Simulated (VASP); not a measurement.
Method: PBE GGA, VASP's PBE PAW potentials (set 64) (plane waves; VASP 6.6.1).

A VASP calculation is set up with these files.

**KPOINTS**
```
kpoints
0
gamma
7 7 6
```

**INCAR**
```
SYSTEM  =  Ga
PREC  =  Accurate; ENCUT  =  400; LREAL  =  F
LASPH  =  T
EDIFF  =  1E-6; NELM  =  100; ALGO  =  Normal
LMAXMIX  =  4
ISMEAR  =  1; SIGMA  =  0.1
GGA  =  PE
ISIF  =  2
LWAVE  =  F; LCHARG  =  F
```

POSCAR:
```
Ga
1
    2.2570970000    -3.7779720000     0.0000000000
    2.2570970000     3.7779720000     0.0000000000
    0.0000000000     0.0000000000     4.4722770000
Ga
4
Direct
  0.1549000000   0.8451000000   0.9190000000
  0.3451000000   0.6549000000   0.4190000000
  0.6549000000   0.3451000000   0.5810000000
  0.8549790000   0.1647790000   0.0810000000
```

POTCAR, in this order: Ga_d (PBE.64 set). Program: vasp_std.

Output

**OUTCAR**
```
 ion  position               nearest neighbor table
   1  0.155  0.845  0.919-   4 2.45   2 2.66   2 2.66   3 2.72   3 2.72   4 2.74   4 2.81
   2  0.345  0.655  0.419-   3 2.45   1 2.66   1 2.66   4 2.68   4 2.75   3 2.77   3 2.77
   3  0.655  0.345  0.581-   2 2.45   4 2.66   4 2.66   1 2.72   1 2.72   2 2.77   2 2.77
   4  0.855  0.165  0.081-   1 2.45   3 2.66   3 2.66   2 2.68   1 2.74   2 2.75   1 2.81
  LATTYP: Found a base centered orthorhombic cell.
 ALAT       =     4.5141940000
 B/A-ratio  =     1.6738190694
 C/A-ratio  =     0.9907144000
 Subroutine PRICEL returns:
 Original cell was already a primitive cell.
 Subroutine GETGRP returns: Found  1 space group operations
The static configuration has the point symmetry C_1 .
The dynamic configuration has the point symmetry C_1 .
 Subroutine INISYM returns: Found  1 space group operations
 Subroutine IBZKPT returns following result:
 Found    148 irreducible k-points:

 Following reciprocal coordinates:
            Coordinates               Weight
  0.000000  0.000000  0.000000      1.000000
  0.142857  0.000000  0.000000      2.000000
  0.000000  0.142857  0.000000      2.000000
  0.285714 -0.000000  0.000000      2.000000
 -0.000000  0.285714  0.000000      2.000000
...
```

File OSZICAR:
```
       N       E                     dE             d eps       ncg     rms          rms(c)
DAV:   1     0.323900904783E+03    0.32390E+03   -0.22739E+04  9298   0.275E+03
DAV:   2     0.243136873700E+02   -0.29959E+03   -0.29490E+03  9674   0.506E+02
DAV:   3    -0.106652798597E+02   -0.34979E+02   -0.34634E+02 10380   0.141E+02
DAV:   4    -0.116218266988E+02   -0.95655E+00   -0.95207E+00 10333   0.277E+01
DAV:   5    -0.116422449532E+02   -0.20418E-01   -0.20411E-01 10915   0.402E+00    0.261E+00
DAV:   6    -0.115599022495E+02    0.82343E-01   -0.21949E-01 10985   0.672E+00    0.143E+00
DAV:   7    -0.115436077118E+02    0.16295E-01   -0.65386E-02 12770   0.295E+00    0.316E-01
DAV:   8    -0.115424452193E+02    0.11625E-02   -0.15748E-02 10198   0.148E+00    0.512E-02
DAV:   9    -0.115425821700E+02   -0.13695E-03   -0.11032E-03 10404   0.655E-01    0.257E-02
DAV:  10    -0.115426026236E+02   -0.20454E-04   -0.25702E-04 10747   0.472E-01    0.124E-02
DAV:  11    -0.115426106092E+02   -0.79856E-05   -0.82754E-05 15341   0.109E-01    0.537E-03
DAV:  12    -0.115426114714E+02   -0.86222E-06   -0.83620E-06 10149   0.442E-02
   1 F= -.11542611E+02 E0= -.11542378E+02  d E =-.700865E-03
```

OUTCAR:
```
------------------------ aborting loop because EDIFF is reached ----------------------------------------
  FORCE on cell =-STRESS in cart. coord.  units (eV):
  Direction    XX          YY          ZZ          XY          YZ          ZX
  --------------------------------------------------------------------------------------
  Total        0.7002492      2.2518235      1.5660175     -0.0049026     -0.0089249      0.0612510
  in kB       14.7094203     47.3017577     32.8957323     -0.1029849     -0.1874770      1.2866383
  external PRESSURE =      31.6356368 kB  Pullay stress =       0.0000000 kB
  volume of cell :       76.27
      direct lattice vectors                 reciprocal lattice vectors
     2.257097000 -3.777972000  0.000000000     0.221523488 -0.132346137  0.000000000
     2.257097000  3.777972000  0.000000000     0.221523488  0.132346137  0.000000000
     0.000000000  0.000000000  4.472277000     0.000000000  0.000000000  0.223599746
 POSITION                                       TOTAL-FORCE (eV/Angst)
 -----------------------------------------------------------------------------------
      2.25710      2.60756      4.11002         0.070356     -0.130816     -0.075460
      2.25710      1.17042      1.87388         0.113629      0.136939     -0.062381
      2.25710     -1.17042      2.59839        -0.065346     -0.138801      0.069682
      2.30169     -2.60756      0.36225        -0.118639      0.132678      0.068159
 -----------------------------------------------------------------------------------
    total drift:                                0.000046     -0.000383     -0.000097
  FREE ENERGIE OF THE ION-ELECTRON SYSTEM (eV)
  ---------------------------------------------------
  free  energy   TOTEN  =       -11.5426114714 eV

  energy  without entropy=      -11.5419106065  energy(sigma->0) =      -11.54237785
```
(Selected blocks of OUTCAR.)

The compound is Ga in the alpha structure. The cell was not relaxed at this level, atoms are displaced from their ideal sites.
